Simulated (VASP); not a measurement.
# RbBeH3 (Pm-3m) in VASP: single point with PBE

Aim: the single point of RbBeH3 with PBE.

All numbers are computed with VASP 6.6.1; they aren't measurements. Logs are shortened: lines on timing, memory, paths and dates and some standing lists are left out, and cuts for length are marked.

### Step 1. The cell of the first run

The structure is cubic, space group Pm-3m (No. 221). The conventional cell has a = 3.669 Å, b = 3.669 Å, c = 3.669 Å, α = 90.00°, β = 90.00°, γ = 90.00°. Rb (site symmetry m-3m) has 12 H at 2.59 Å and 8 Be at 3.18 Å within 3.4 Å. Within 2.4 Å of Be (site symmetry m-3m) lie 6 H at 1.83 Å. H (site symmetry 4/mmm) has 2 Be at 1.83 Å within 2.4 Å.

### Step 2. Single point, PBE

File INCAR:

```
ALGO = Normal ; EDIFF = 1E-6
ENCUT = 600 ; GGA = PE
GGA_COMPAT = F ; ISIF = 2
ISMEAR = -1 ; LASPH = T
LCHARG = F ; LREAL = F
LWAVE = F ; NBANDS = 15
NELM = 120 ; PREC = Accurate
SIGMA = 0.1
```

File KPOINTS:

```
k-points
0
Gamma
  7 7 7
```

File POSCAR:

```
RbBeH3
1.0
    3.6687330000      0.0000000000      0.0000000000
    0.0000000000      3.6687330000      0.0000000000
    0.0000000000      0.0000000000      3.6687330000
Rb Be H
1 1 3
Direct
    0.5000000000      0.5000000000      0.5000000000
    0.0000000000      0.0000000000      0.0000000000
    0.0000000000      0.0000000000      0.5000000000
    0.5000000000      0.0000000000      0.0000000000
    0.0000000000      0.5000000000      0.0000000000
```

Potentials or basis: VASP PAW PBE potentials, release 64 (Rb_sv, Be, H).

Launch:

```bash
> cat potpaw_PBE.64/Rb_sv/POTCAR potpaw_PBE.64/Be/POTCAR potpaw_PBE.64/H/POTCAR > POTCAR
> mpirun -np 1 vasp_std > vasp.out
```

OUTCAR:

```text
EDIFF = 1E-6
   ENCUT = 600
   GGA = PE
   ISIF = 2
   ISMEAR = -1
   LASPH = T
   LREAL = F
   NELM = 120
   PREC = Accurate

 ion  position               nearest neighbor table
   1  0.500  0.500  0.500-   3 2.59   4 2.59   5 2.59   4 2.59   5 2.59   3 2.59   4 2.59   4 2.59
                             3 2.59   5 2.59   5 2.59   3 2.59   2 3.18   2 3.18   2 3.18   2 3.18
   2  0.000  0.000  0.000-   1 3.18   1 3.18   1 3.18   1 3.18   1 3.18   1 3.18   1 3.18   1 3.18

   3  0.000  0.000  0.500-   1 2.59   1 2.59   1 2.59   1 2.59
   4  0.500  0.000  0.000-   1 2.59   1 2.59   1 2.59   1 2.59
   5  0.000  0.500  0.000-   1 2.59   1 2.59   1 2.59   1 2.59

  LATTYP: Found a simple cubic cell.
 ALAT       =     3.6687330000

  Lattice vectors:

 A1 = (   3.6687330000,   0.0000000000,   0.0000000000)
 A2 = (   0.0000000000,   3.6687330000,   0.0000000000)
 A3 = (   0.0000000000,   0.0000000000,   3.6687330000)

Analysis of symmetry for initial positions (statically):
=====================================================================
 Subroutine PRICEL returns:
 Original cell was already a primitive cell.

 Routine SETGRP: Setting up the symmetry group for a
 simple cubic supercell.

 Subroutine GETGRP returns: Found 48 space group operations
 (whereof 48 operations were pure point group operations)
 out of a pool of 48 trial point group operations.

The static configuration has the point symmetry O_h .

Analysis of symmetry for dynamics (positions and initial velocities):
=====================================================================
 Subroutine PRICEL returns:
 Original cell was already a primitive cell.

 Routine SETGRP: Setting up the symmetry group for a
 simple cubic supercell.

 Subroutine GETGRP returns: Found 48 space group operations
 (whereof 48 operations were pure point group operations)
 out of a pool of 48 trial point group operations.

The dynamic configuration has the point symmetry O_h .

 Subroutine INISYM returns: Found 48 space group operations
 (whereof 48 operations are pure point group operations),
 and found     1 'primitive' translations

----------------------------------------------------------------------------------------

                                     Primitive cell

  volume of cell :      49.3797

  direct lattice vectors                    reciprocal lattice vectors
     3.668733000  0.000000000  0.000000000     0.272573665  0.000000000  0.000000000
     0.000000000  3.668733000  0.000000000     0.000000000  0.272573665  0.000000000
     0.000000000  0.000000000  3.668733000     0.000000000  0.000000000  0.272573665

  length of vectors
     3.668733000  3.668733000  3.668733000     0.272573665  0.272573665  0.272573665

  position of ions in fractional coordinates (direct lattice)
     0.500000000  0.500000000  0.500000000
     0.000000000  0.000000000  0.000000000
     0.000000000  0.000000000  0.500000000
     0.500000000  0.000000000  0.000000000
     0.000000000  0.500000000  0.000000000

  ion indices of the primitive-cell ions
   primitive index   ion index
                 1           1
                 2           2
                 3           3
                 4           4
                 5           5

----------------------------------------------------------------------------------------

 KPOINTS: k-points

Automatic generation of k-mesh.
 Grid dimensions read from file:
 generate k-points for:    7    7    7

 Generating k-lattice:

  Cartesian coordinates                     Fractional coordinates (reciprocal lattice)
     0.038939095  0.000000000  0.000000000     0.142857143  0.000000000  0.000000000
     0.000000000  0.038939095  0.000000000     0.000000000  0.142857143  0.000000000
     0.000000000  0.000000000  0.038939095     0.000000000  0.000000000  0.142857143

  Length of vectors
     0.038939095  0.038939095  0.038939095

  Shift w.r.t. Gamma in fractional coordinates (k-lattice)
     0.000000000  0.000000000  0.000000000

 Subroutine IBZKPT returns following result:
 ===========================================

 Found     20 irreducible k-points:

 Following reciprocal coordinates:
            Coordinates               Weight
  0.000000  0.000000  0.000000      1.000000
  0.142857  0.000000  0.000000      6.000000
  0.285714  0.000000  0.000000      6.000000
  0.428571  0.000000  0.000000      6.000000
  0.142857  0.142857  0.000000     12.000000
  0.285714  0.142857  0.000000     24.000000
[... 12 lines left out ...]
  0.428571  0.428571  0.285714     24.000000
  0.428571  0.428571  0.428571      8.000000
   k-points           NKPTS =     20   k-points in BZ     NKDIM =     20   number of bands    NBANDS=     15
   number of dos      NEDOS =    301   number of ions     NIONS =      5
   total plane-waves  NPLWV =  27000
   dimension x,y,z NGX =    30 NGY =   30 NGZ =   30
   dimension x,y,z NGXF=    60 NGYF=   60 NGZF=   60
   ions per type =               1   1   3
   NGX,Y,Z   is equivalent  to a cutoff of  13.59, 13.59, 13.59 a.u.
   NGXF,Y,Z  is equivalent  to a cutoff of  27.19, 27.19, 27.19 a.u.
 SYSTEM =  unknown system
   PREC   = accura    normal or accurate (medium, high low for compatibility)
   ISTART =      0    job   : 0-new  1-cont  2-samecut
   ICHARG =      2    charge: 1-file 2-atom 10-const
   ISPIN  =      1    spin polarized calculation?
   LNONCOLLINEAR =      F non collinear calculations
   LSORBIT =      F    spin-orbit coupling
   LASPH  =      T    aspherical Exc in radial PAW
   ENCUT  =  600.0 eV  44.10 Ry    6.64 a.u.   7.33  7.33  7.33*2*pi/ulx,y,z
   NELM   =    120;   NELMIN=  2; NELMDL= -5     # of ELM steps
   EDIFF  = 0.1E-05   stopping-criterion for ELM
   LREAL  =      F    real-space projection
   EDIFFG = 0.1E-04   stopping-criterion for IOM
   NSW    =      0    number of steps for IOM
   IBRION =     -1    ionic relax: 0-MD 1-quasi-New 2-CG
   NFREE  =      0    steps in history (QN), initial steepest desc. (CG)
   ISIF   =      2    stress and relaxation
   ISYM   =      2    0-nonsym 1-usesym 2-fastsym
   POTIM  = 0.5000    time-step for ionic-motion
   TEBEG  =    0.0;   TEEND  =   0.0 temperature during run
   PSTRESS=    0.0 pullay stress
   NELECT =      14.0000    total number of electrons
   NUPDOWN=      -1.0000    fix difference up-down
   EMIN   =  10.00;   EMAX   =-10.00  energy-range for DOS
   EFERMI =   0.00;   METHOD = LEGACY
   ISMEAR =    -1;   SIGMA  =   0.10  broadening in eV -4-tet -1-fermi 0-gaus
   EFERMI_NEDOS =   21; number of points for ismear=-14 and -15
   IALGO  =     38    algorithm
   IMIX   =      4    mixing-type and parameters
     AMIX     =   0.40;   BMIX     =  1.00
     AMIX_MAG =   1.60;   BMIX_MAG =  1.00
  volume/ion in A,a.u.               =       9.88        66.65
  Fermi-wavevector in a.u.,A,eV,Ry     =   1.075478  2.032358 15.737209  1.156652
  Thomas-Fermi vector in A             =   2.211335
   LORBIT       =      0    0 simple, 1 ext, 2 COOP (PROOUT), +10 PAW based schemes
   GGA     = PE    functional components
   LHFCALC =     F    Hartree Fock is set to
   AEXX    =    0.0000 exact exchange contribution
   IVDW    =     0    specifies the selected vdW correction
   LEPSILON=     F    determine dielectric tensor
   LRPA    =     F    only Hartree local field effects (RPA)
 non-spin polarized calculation
  energy-cutoff  :      600.00
  volume of cell :       49.38
 maximum number of plane-waves:      1663
 NGX is ok and might be reduce to    30
   NGX = 15   NGY = 15   NGZ = 15

 number of electron      14.0000000 magnetization

 Free energy of the ion-electron system (eV)
  ---------------------------------------------------
  ext. energy  EPLUGINS =         0.00000000
  ---------------------------------------------------
  free energy    TOTEN  =       -14.13692694 eV

  energy without entropy =      -14.13625193  energy(sigma->0) =      -14.13658944

 E-fermi :   1.7951     XC(G=0):  -9.4875

 val. band max:        1.3931949283   @ k =   0.4286   0.0000   0.0000
 cond. band min:       2.2218537375   @ k =   0.4286   0.4286   0.4286
 fundamental gap:      0.8286588092
 Fermi energy:         1.7951036958

 k-point     1 :       0.0000    0.0000    0.0000
  band No.  band energies     occupation
      1     -24.0213      2.00000
      2      -7.8965      2.00000
      3      -7.8965      2.00000
      4      -7.8965      2.00000
      5      -5.4962      2.00000
      6       0.6125      1.99999
      7       0.6125      1.99999
      8       5.5927      0.00000
      9       5.5927      0.00000
     10       5.5927      0.00000
     11      10.3683      0.00000
     12      10.3683      0.00000
     13      11.9733      0.00000
     14      11.9733      0.00000
     15      11.9733      0.00000

 k-point     2 :       0.1429    0.0000    0.0000
  band No.  band energies     occupation
      1     -24.0033      2.00000
      2      -8.3199      2.00000
      3      -7.8704      2.00000
      4      -7.8704      2.00000
      5      -5.0303      2.00000
      6       0.2297      2.00000
      7       0.7410      1.99995
      8       5.4361      0.00000
      9       5.4361      0.00000
     10       6.1166      0.00000
     11       9.5013      0.00000
     12      10.7722      0.00000
     13      11.8269      0.00000
     14      11.8269      0.00000
     15      12.0965      0.00000
[... 293 lines left out ...]
      3      -8.6869      2.00000
      4      -8.2447      2.00000
      5      -2.6290      2.00000
      6      -1.7642      2.00000
      7      -1.7094      2.00000
      8       3.0920      0.00000
      9       7.9040      0.00000
     10       9.4365      0.00000
     11       9.4749      0.00000
     12      11.7683      0.00000
     13      13.5652      0.00000
     14      13.6185      0.00000
     15      13.9836      0.00000

 k-point    20 :       0.4286    0.4286    0.4286
  band No.  band energies     occupation
      1     -23.7721      2.00000
      2      -8.5899      2.00000
      3      -8.5304      2.00000
      4      -8.5304      2.00000
      5      -2.4122      2.00000
      6      -2.1689      2.00000
      7      -2.1689      2.00000
      8       2.2219      0.02765
      9       9.4181      0.00000
     10       9.8811      0.00000
     11       9.8811      0.00000
     12      13.8210      0.00000
     13      13.8210      0.00000
     14      14.2855      0.00000
     15      14.2857      0.00000

------------------------ aborting loop because EDIFF is reached ----------------------------------------

  FORCE on cell =-STRESS in cart. coord.  units (eV):
  Direction    XX          YY          ZZ          XY          YZ          ZX
  --------------------------------------------------------------------------------------
  -------------------------------------------------------------------------------------
  Total        1.2454392      1.2454392      1.2454392      0.0000000     -0.0000000      0.0000000
  in kB       40.4096231     40.4096231     40.4096231      0.0000000     -0.0000000      0.0000000
  external PRESSURE =      40.4096231 kB  Pullay stress =       0.0000000 kB

 VOLUME and BASIS-vectors are now :
 -----------------------------------------------------------------------------
  energy-cutoff  :      600.00
  volume of cell :       49.38
      direct lattice vectors                 reciprocal lattice vectors
     3.668733000  0.000000000  0.000000000     0.272573665  0.000000000  0.000000000
     0.000000000  3.668733000  0.000000000     0.000000000  0.272573665  0.000000000
     0.000000000  0.000000000  3.668733000     0.000000000  0.000000000  0.272573665

 POSITION                                       TOTAL-FORCE (eV/Angst)
 -----------------------------------------------------------------------------------
      1.83437      1.83437      1.83437         0.000000      0.000000      0.000000
      0.00000      0.00000      0.00000         0.000000      0.000000      0.000000
      0.00000      0.00000      1.83437         0.000000      0.000000      0.000000
      1.83437      0.00000      0.00000         0.000000      0.000000      0.000000
      0.00000      1.83437      0.00000         0.000000      0.000000      0.000000
 -----------------------------------------------------------------------------------
    total drift:                                0.000000      0.000000      0.000000

  FREE ENERGIE OF THE ION-ELECTRON SYSTEM (eV)
  ---------------------------------------------------
  free  energy   TOTEN  =       -14.1369269396 eV

  energy  without entropy=      -14.1362519309  energy(sigma->0) =      -14.13658944
```

Wall time 26 s (1 thread of AMD EPYC 7R43 (Zen 3), shared host); peak memory 0.13 GiB.

What came out:

| Property | Result |
| --- | --- |
| Free energy | -14.1369 eV |
| Pressure | 4.0 GPa |
| Band gap on the k mesh | 0.83 eV (least direct gap 3.39 eV) |

Caveat: the cell stands under pressure; an odd mesh through Γ misses points on the zone boundary, where band edges can lie.
